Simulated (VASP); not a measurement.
All values below come from PBE GGA, VASP's PBE PAW potentials (set 64) (plane waves; VASP).

VASP ran on this input.

**KPOINTS**
```
Automatic mesh
0
Gamma
7 7 7
0 0 0
```

**INCAR**
```
ALGO=Normal
EDIFF=1E-6
ENCUT=520
GGA=PE
ISMEAR=0
LASPH=.TRUE.
LCHARG=.TRUE.
LMAXMIX=4
LREAL=.FALSE.
LWAVE=.FALSE.
NELM=100
PREC=Accurate
SIGMA=0.05
SYSTEM=AlSb
```

File POSCAR:
```
AlSb
1
    0.0000000000     3.1159988106     3.1159988106
    3.1159988106     0.0000000000     3.1159988106
    3.1159988106     3.1159988106     0.0000000000
Al Sb
1 1
Direct
  0.0000000000   0.0000000000   0.0000000000
  0.2500000000   0.2500000000   0.2500000000
```

POTCAR, in this order: Al Sb (PBE.64 set). Program: vasp_std.

**Question.** What will the output report for the number of irreducible k-points (NKPTS), largest plane-wave count, number of space-group operations, FFT grid (NGX, NGY, NGZ)?

**Answer.** 
```
Quantity                                       Value
--------------------------------------  ------------
number of irreducible k-points (NKPTS)            20
largest plane-wave count                        1647
number of space-group operations                  24
FFT grid (NGX, NGY, NGZ)                36 × 36 × 36
```

The compound is AlSb in the zinc blende structure. It was relaxed first.
